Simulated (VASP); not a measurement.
**Driving VASP from ASE on CdS (Greenockite)**

Do ASE scripts that read CdS (Greenockite) from different structure formats give one answer, and do several routes find one equilibrium volume? All runs use PBE. Left out of this account: 1 further run (fields: a reference on another mesh). The start is a cell from a database of measured crystal structures.

Main program and level: VASP 6.6.1; PBE; plane waves and PAW (Cd, S).

## (1) Starting point

The structure is hexagonal, space group P6_3mc (No. 186). The conventional cell has a = 4.137 Å, b = 4.137 Å, c = 6.714 Å, α = 90.00°, β = 90.00°, γ = 120.00°. Nearest to Cd lie 4 S at 2.52 to 2.53 Å. Nearest to S lie 4 Cd at 2.52 to 2.53 Å. Farther neighbours and most contacts between anions are not listed.

Structure file:

```cif
data_structure
_symmetry_space_group_name_H-M 'P6_3mc'
_symmetry_Int_Tables_number 186
_cell_length_a 4.1370
_cell_length_b 4.1370
_cell_length_c 6.7144
_cell_angle_alpha 90.000
_cell_angle_beta 90.000
_cell_angle_gamma 120.000
_cell_volume 99.52
loop_
_atom_site_label
_atom_site_type_symbol
_atom_site_symmetry_multiplicity
_atom_site_Wyckoff_symbol
_atom_site_fract_x
_atom_site_fract_y
_atom_site_fract_z
_atom_site_occupancy
Cd1 Cd 2 b 0.66667 0.33333 0.00000 1
S1 S 2 b 0.66667 0.33333 0.37500 1
```

## (2) A single point (PBE, through ASE)

A single point through ASE, with the structure read from a POSCAR.

File run.py:

```python
import numpy as np
from ase.calculators.vasp import Vasp
from ase.io import read
from ase.dft.bandgap import bandgap

atoms = read('structure.vasp')

calc = Vasp(
    xc='pbe',
    pp='PBE',
    prec='Accurate',
    encut=400,
    ediff=1e-06,
    nelm=100,
    ismear=-1,
    sigma=0.05,
    lreal=False,
    algo='Normal',
    nbands=24,
    lorbit=11,
    lwave=False,
    lcharg=False,
    kpar=4,
    isif=2,
    pp_version='64',
    setups={'Cd': '', 'S': ''},
    kpts=(7, 7, 4),
    gamma=True,
    txt='vasp.out',
)
atoms.calc = calc

print("energy (eV):", round(atoms.get_potential_energy(), 6))
print("Fermi level (eV):", round(calc.get_fermi_level(), 4))
print("forces (eV/A):")
print(np.round(atoms.get_forces(), 4))
print("stress (GPa, Voigt, tension positive):", np.round(atoms.get_stress() * 160.21766, 3))
gap, p1, p2 = bandgap(calc, direct=False)
print("gap on the mesh (eV):", round(gap, 4))
```

File structure.vasp:

```
CdS
1.0
    4.1370000000      0.0000000000      0.0000000000
   -2.0685000000      3.5827470955      0.0000000000
    0.0000000000      0.0000000000      6.7144000000
Cd S
2 2
Direct
    0.6666666667      0.3333333333      0.0000000000
    0.3333333333      0.6666666667      0.5000000000
    0.6666666667      0.3333333333      0.3750000000
    0.3333333333      0.6666666667      0.8750000000
```

The projector-augmented-wave data sets are Cd and S (PBE family, release 64).

Run with:

```sh
export ASE_VASP_COMMAND="mpirun -np 4 vasp_std"
python run.py
```

The program printed:

```text
energy (eV): -12.244098
Fermi level (eV): 1.9285
forces (eV/A):
[[-0.      0.     -0.0732]
 [ 0.     -0.     -0.0732]
 [ 0.     -0.      0.0732]
 [-0.      0.      0.0732]]
stress (GPa, Voigt, tension positive): [-2.388 -2.388 -3.109 -0.    -0.    -0.   ]
gap on the mesh (eV): 1.2194
```

The job ended after 8.2 s (4 MPI ranks of AMD EPYC 9R45, shared host; peak memory 0.71 GiB).

Lines that name or quote the potential files are left out of all logs, and their timing lines are given in words.

The INCAR that ASE wrote:

```
ENCUT = 400.000000
SIGMA = 0.050000
EDIFF = 1.00e-06
ALGO = Normal
GGA = PE
PREC = Accurate
ISIF = 2
ISMEAR = -1
KPAR = 4
LORBIT = 11
NBANDS = 24
NELM = 100
LCHARG = .FALSE.
LWAVE = .FALSE.
LREAL = .FALSE.
```

ASE turned this into the KPOINTS:

```
KPOINTS created by Atomic Simulation Environment
0
Gamma
7 7 4
0 0 0
```

vasp.out:

```text
[banner, memory and clock lines left out]
running    4 mpi-ranks, on    1 nodes
 distrk:  each k-point on    1 cores,    4 groups
 distr:  one band on    1 cores,    1 groups

 POSCAR found type information on POSCAR CdS
 POSCAR found :  2 types and       4 ions
 LDA part: xc-table for (Slater+PW92), standard interpolation
 POSCAR, INCAR and KPOINTS ok, starting setup
 FFT: planning ... GRIDC
 FFT: planning ... GRID_SOFT
 FFT: planning ... GRID
 WAVECAR not read
 entering main loop
       N       E                     dE             d eps       ncg     rms          rms(c)
DAV:   1     0.210922753926E+03    0.21092E+03   -0.15492E+04  1160   0.112E+03
DAV:   2    -0.322905965800E+01   -0.21415E+03   -0.20865E+03  1360   0.310E+02
DAV:   3    -0.132425966359E+02   -0.10014E+02   -0.99846E+01  1392   0.692E+01
DAV:   4    -0.133316933314E+02   -0.89097E-01   -0.89072E-01  1384   0.634E+00
DAV:   5    -0.133333580524E+02   -0.16647E-02   -0.16647E-02  1456   0.821E-01    0.115E+01
DAV:   6    -0.122678207100E+02    0.10655E+01   -0.22008E+00  1512   0.154E+01    0.902E+00
DAV:   7    -0.122499802012E+02    0.17841E-01   -0.83308E-01  1344   0.503E+00    0.398E+00
DAV:   8    -0.122453855884E+02    0.45946E-02   -0.11302E-01  1336   0.344E+00    0.566E-01
DAV:   9    -0.122438122877E+02    0.15733E-02   -0.19493E-02  1392   0.179E+00    0.171E-01
DAV:  10    -0.122439509794E+02   -0.13869E-03   -0.15547E-03  1408   0.423E-01    0.117E-01
DAV:  11    -0.122440412851E+02   -0.90306E-04   -0.20976E-04  1408   0.998E-02    0.106E-01
DAV:  12    -0.122440912273E+02   -0.49942E-04   -0.15762E-04  1272   0.669E-02    0.270E-02
DAV:  13    -0.122440981485E+02   -0.69212E-05   -0.18291E-05  1384   0.294E-02    0.862E-03
DAV:  14    -0.122440984840E+02   -0.33549E-06   -0.33885E-06  1136   0.178E-02
   1 F= -.12244098E+02 E0= -.12244098E+02  d E =-.128993E-06
```

Parts of OUTCAR (step 2):

```text
ion  position               nearest neighbor table
   1  0.667  0.333  0.000-   3 2.52   4 2.53   4 2.53   4 2.53
   2  0.333  0.667  0.500-   4 2.52   3 2.53   3 2.53   3 2.53
   3  0.667  0.333  0.375-   1 2.52   2 2.53   2 2.53   2 2.53
   4  0.333  0.667  0.875-   2 2.52   1 2.53   1 2.53   1 2.53

  LATTYP: Found a hexagonal cell.
 ALAT       =     4.1370000000
 C/A-ratio  =     1.6230118443

 Subroutine GETGRP returns: Found 12 space group operations
 (whereof  6 operations were pure point group operations)

The static configuration has the point symmetry C_3v.
 The point group associated with its full space group is C_6v.

 Found     24 irreducible k-points:

   k-points           NKPTS =     24   k-points in BZ     NKDIM =     24   number of bands    NBANDS=     24

   dimension x,y,z NGX =    28 NGY =   28 NGZ =   48
   dimension x,y,z NGXF=    56 NGYF=   56 NGZF=   96

   ENCUT  =  400.0 eV  29.40 Ry    5.42 a.u.   6.75  6.75 10.95*2*pi/ulx,y,z

   NELECT =      36.0000    total number of electrons

 k-points in reciprocal lattice and weights: KPOINTS created by Atomic Simulation Env
   0.00000000  0.00000000  0.00000000       0.005
   0.14285714 -0.00000000  0.00000000       0.031
   0.28571429  0.00000000  0.00000000       0.031
   0.42857143 -0.00000000  0.00000000       0.031
   0.14285714  0.14285714  0.00000000       0.031
   0.28571429  0.14285714  0.00000000       0.061
   0.42857143  0.14285714  0.00000000       0.031
   0.28571429  0.28571429  0.00000000       0.031
   0.00000000  0.00000000  0.25000000       0.010
[...]
0.42857143  0.14285714  0.50000000       0.031
   0.28571429  0.28571429  0.50000000       0.031

 average (electrostatic) potential at core
       1 -39.2967       2 -39.2967       3 -89.1798       4 -89.1798

 E-fermi :   1.9285

 k-point     1 :       0.0000    0.0000    0.0000
  band No.  band energies     occupation
    ...
     14       0.5173      2.00000
     15       0.5173      2.00000
     16       1.2462      2.00000
     17       1.2886      1.99999
     18       1.2886      1.99999
     19       2.5080      0.00002
     20       4.0898      0.00000
     21       7.7586      0.00000
     22       7.7586      0.00000
     23       8.0990      0.00000
    ...

 k-point     2 :       0.1429   -0.0000    0.0000
  band No.  band energies     occupation
    ...
     14      -0.2391      2.00000
     15       0.2761      2.00000
     16       0.3089      2.00000
     17       1.0960      2.00000
     18       1.1501      2.00000
     19       3.4497      0.00000
     20       4.7877      0.00000
     21       7.1703      0.00000
     22       8.0422      0.00000
     23       8.2182      0.00000
    ...

 k-point     3 :       0.2857    0.0000    0.0000
  band No.  band energies     occupation
    ...
     14      -1.4103      2.00000
     15      -0.9312      2.00000
     16      -0.2013      2.00000
     17       0.6518      2.00000
     18       0.8342      2.00000
     19       4.5070      0.00000
     20       5.3251      0.00000
     21       6.7495      0.00000
     22       7.5845      0.00000
     23       8.3517      0.00000
    ...

  Total        1.4830932      1.4830932      1.9311936      0.0000000      0.0000000      0.0000000
  in kB       23.8764708     23.8764708     31.0904864      0.0000000      0.0000000      0.0000000
  external PRESSURE =      26.2811427 kB  Pullay stress =       0.0000000 kB

  energy-cutoff  :      400.00
  volume of cell :       99.52
      direct lattice vectors                 reciprocal lattice vectors
     4.137000000  0.000000000  0.000000000     0.241721054  0.139557716  0.000000000
    -2.068500000  3.582747095  0.000000000     0.000000000  0.279115431  0.000000000
     0.000000000  0.000000000  6.714400000     0.000000000  0.000000000  0.148933635

 POSITION                                       TOTAL-FORCE (eV/Angst)
 -----------------------------------------------------------------------------------
      2.06850      1.19425      0.00000        -0.000000      0.000000     -0.073217
     -0.00000      2.38850      3.35720         0.000000     -0.000000     -0.073217
      2.06850      1.19425      2.51790         0.000000     -0.000000      0.073217
     -0.00000      2.38850      5.87510        -0.000000      0.000000      0.073217
 -----------------------------------------------------------------------------------
    total drift:                                0.000000      0.000000     -0.000041

  FREE ENERGIE OF THE ION-ELECTRON SYSTEM (eV)
  ---------------------------------------------------
  free  energy   TOTEN  =       -12.2440984840 eV

  energy  without entropy=      -12.2440983550  energy(sigma->0) =      -12.24409842

 total charge
# of ion       s       p       d       tot
------------------------------------------
    1        0.425   0.325   9.562  10.311
    2        0.425   0.325   9.562  10.311
    3        1.323   2.403   0.000   3.726
    4        1.323   2.403   0.000   3.726
--------------------------------------------------
tot          3.496   5.455  19.124  28.075

[... 3 further parts left out ...]
```

The gap is read on the k-mesh alone, so it is an upper bound where the band edges lie off the mesh. At this level the cell is under a pressure of 2.6 GPa, so at these settings it is away from equilibrium.

This step gave:

* SCF cycles: 14
* electrons: 36
* bands: 24
* irreducible k-points: 24
* symmetry operations: 12
* free energy (TOTEN): -12.24 eV
* Fermi energy: 1.929 eV
* pressure: 2.628 GPa
* metallic: no
* valence top at k: 0, 0, 0
* conduction bottom at k: 0, 0, 0
* least direct gap at k: 0, 0, 0
* gap on the k-mesh: 1.219 eV
* least direct gap on the k-mesh: 1.219 eV

Force by atom:

```csv
atom,x (eV/Å),y (eV/Å),z (eV/Å),size
Cd1,0.0000,0.0000,-0.0732,0.0732
Cd2,0.0000,0.0000,-0.0732,0.0732
S3,0.0000,0.0000,0.0732,0.0732
S4,0.0000,0.0000,0.0732,0.0732
```

The pressure is 2.63 GPa and the largest force 0.073 eV/Å, so the cell is not at a minimum at these settings.

## (3) A single point (PBE, through ASE), try 2

The single point through ASE, with the structure read from a CIF with its space group. The mesh changes to 6×6×3, so this is no clean test of the format.

run.py: that of step 2 with these lines changed.

```diff
@@ -5,3 +5,3 @@
 
-atoms = read('structure.vasp')
+atoms = read('CdS.cif')
 
@@ -26,3 +26,3 @@
     setups={'Cd': '', 'S': ''},
-    kpts=(7, 7, 4),
+    kpts=(6, 6, 3),
     gamma=True,
```

File CdS.cif:

```cif
data_CdS
_cell_length_a 4.13700000
_cell_length_b 4.13700000
_cell_length_c 6.71440000
_cell_angle_alpha 90.00000000
_cell_angle_beta 90.00000000
_cell_angle_gamma 120.00000000
_space_group_name_H-M_alt 'P6_3mc'
_space_group_name_Hall 'P 6c -2c'
_space_group_IT_number 186
loop_
_space_group_symop_operation_xyz
'x,y,z'
'x-y,x,z+1/2'
'-y,x-y,z'
'-x,-y,z+1/2'
'-x+y,-x,z'
'y,-x+y,z+1/2'
'y,x,z+1/2'
'x,x-y,z'
'x-y,-y,z+1/2'
'-y,-x,z'
'-x,-x+y,z+1/2'
'-x+y,y,z'
loop_
_atom_site_label
_atom_site_type_symbol
_atom_site_symmetry_multiplicity
_atom_site_Wyckoff_symbol
_atom_site_fract_x
_atom_site_fract_y
_atom_site_fract_z
_atom_site_occupancy
Cd1 Cd 2 b 0.6666666667 0.3333333333 0.0000000000 1
S1 S 2 b 0.6666666667 0.3333333333 0.3750000000 1
```

The program printed:

```text
energy (eV): -12.240899
Fermi level (eV): 1.9242
forces (eV/A):
[[-0.      0.     -0.0728]
 [ 0.     -0.     -0.0728]
 [ 0.      0.      0.0728]
 [-0.     -0.      0.0728]]
stress (GPa, Voigt, tension positive): [-2.395 -2.395 -3.108 -0.    -0.    -0.   ]
gap on the mesh (eV): 1.2188
```

It took 6.4 s on 4 MPI ranks; peak memory 0.65 GiB; 21 s of CPU time.

ASE turned this into the INCAR:

```
ENCUT = 400.000000
SIGMA = 0.050000
EDIFF = 1.00e-06
ALGO = Normal
GGA = PE
PREC = Accurate
ISIF = 2
ISMEAR = -1
KPAR = 4
LORBIT = 11
NBANDS = 24
NELM = 100
LCHARG = .FALSE.
LWAVE = .FALSE.
LREAL = .FALSE.
```

ASE turned this into the KPOINTS:

```
KPOINTS created by Atomic Simulation Environment
0
Gamma
6 6 3
0 0 0
```

VASP's own log, vasp.out:

```text
[... set-up lines as in an earlier step ...]
 entering main loop
       N       E                     dE             d eps       ncg     rms          rms(c)
DAV:   1     0.213285588894E+03    0.21329E+03   -0.15401E+04   672   0.112E+03
DAV:   2    -0.303052850034E+01   -0.21632E+03   -0.21050E+03   800   0.311E+02
DAV:   3    -0.132351349684E+02   -0.10205E+02   -0.10178E+02   792   0.696E+01
DAV:   4    -0.133300911473E+02   -0.94956E-01   -0.94928E-01   848   0.652E+00
DAV:   5    -0.133318410327E+02   -0.17499E-02   -0.17498E-02   864   0.848E-01    0.115E+01
DAV:   6    -0.122649215241E+02    0.10669E+01   -0.22228E+00   880   0.154E+01    0.902E+00
DAV:   7    -0.122466737160E+02    0.18248E-01   -0.83683E-01   784   0.503E+00    0.398E+00
DAV:   8    -0.122421024511E+02    0.45713E-02   -0.11218E-01   824   0.342E+00    0.566E-01
DAV:   9    -0.122406084944E+02    0.14940E-02   -0.19130E-02   832   0.177E+00    0.171E-01
DAV:  10    -0.122407561742E+02   -0.14768E-03   -0.15153E-03   800   0.415E-01    0.118E-01
DAV:  11    -0.122408438662E+02   -0.87692E-04   -0.20331E-04   864   0.992E-02    0.107E-01
DAV:  12    -0.122408913724E+02   -0.47506E-04   -0.15290E-04   736   0.658E-02    0.242E-02
DAV:  13    -0.122408992552E+02   -0.78828E-05   -0.18517E-05   816   0.295E-02    0.907E-03
DAV:  14    -0.122408995014E+02   -0.24615E-06   -0.34643E-06   632   0.182E-02
   1 F= -.12240900E+02 E0= -.12240899E+02  d E =-.208259E-06
```

Parts of OUTCAR (step 3):

```text
 Found     14 irreducible k-points:

   k-points           NKPTS =     14   k-points in BZ     NKDIM =     14   number of bands    NBANDS=     24

   NELECT =      36.0000    total number of electrons

 E-fermi :   1.9242

 k-point     1 :       0.0000    0.0000    0.0000
  band No.  band energies     occupation
    ...
     14       0.5186      2.00000
     15       0.5186      2.00000
     16       1.2478      2.00000
     17       1.2900      1.99999
     18       1.2900      1.99999
     19       2.5088      0.00002
     20       4.0904      0.00000
     21       7.7590      0.00000
     22       7.7590      0.00000
     23       8.0995      0.00000
    ...

 k-point     2 :       0.1667    0.0000    0.0000
  band No.  band energies     occupation
    ...
     14      -0.4450      2.00000
     15       0.0925      2.00000
     16       0.2030      2.00000
     17       1.0428      2.00000
     18       1.1054      2.00000
     19       3.6515      0.00000
     20       4.9504      0.00000
     21       7.0512      0.00000
     22       8.1168      0.00000
     23       8.1189      0.00000
    ...

  Total        1.4877847      1.4877847      1.9306563      0.0000000      0.0000000      0.0000000
  in kB       23.9520003     23.9520003     31.0818367      0.0000000      0.0000000      0.0000000
  external PRESSURE =      26.3286124 kB  Pullay stress =       0.0000000 kB

 POSITION                                       TOTAL-FORCE (eV/Angst)
 -----------------------------------------------------------------------------------
      2.06850      1.19425      0.00000        -0.000000      0.000000     -0.072817
      0.00000      2.38850      3.35720         0.000000     -0.000000     -0.072817
      2.06850      1.19425      2.51790         0.000000      0.000000      0.072817
      0.00000      2.38850      5.87510        -0.000000     -0.000000      0.072817
 -----------------------------------------------------------------------------------
    total drift:                               -0.000000      0.000000     -0.000026

  FREE ENERGIE OF THE ION-ELECTRON SYSTEM (eV)
  ---------------------------------------------------
  free  energy   TOTEN  =       -12.2408995014 eV

  energy  without entropy=      -12.2408992931  energy(sigma->0) =      -12.24089940

 total charge
# of ion       s       p       d       tot
------------------------------------------
    1        0.424   0.325   9.562  10.311
    2        0.424   0.325   9.562  10.311
    3        1.323   2.403   0.000   3.726
    4        1.323   2.403   0.000   3.726
--------------------------------------------------
tot          3.495   5.457  19.124  28.075

[... 7 parts as in an earlier step ...]

[... 6 further parts left out ...]
```

This step gave:

* irreducible k-points: 14
* Fermi energy: 1.924 eV
* pressure: 2.633 GPa

Force by atom:

| atom | x (eV/Å) | y (eV/Å) | z (eV/Å) | size |
| --- | --- | --- | --- | --- |
| Cd1 | 0.0000 | 0.0000 | -0.0728 | 0.0728 |
| Cd2 | 0.0000 | 0.0000 | -0.0728 | 0.0728 |
| S3 | 0.0000 | 0.0000 | 0.0728 | 0.0728 |
| S4 | 0.0000 | 0.0000 | 0.0728 | 0.0728 |

The energy lies +0.80 meV an atom from the first script, on another mesh.

(Continued in part 2 of 3.)

[Lines on the potential files, build, host, timing and source positions are cut from VASP's logs without a mark.]

[Logs are printed without paths, hosts, clocks, repeated set-up lines and the standing remarks that a program may print on its own settings, such as how far it seeks lower states.]

[Hosts, paths, dates, database ids (printed as entryN), source tags and the programs' standing remarks are cut or masked in the printed files.]

[A measured line is paired with the nearest computed mode of its activity, which favours agreement.]

[In band tables of VASP the shares of atoms and orbitals are scaled to a sum of 1 inside the atoms' spheres.]
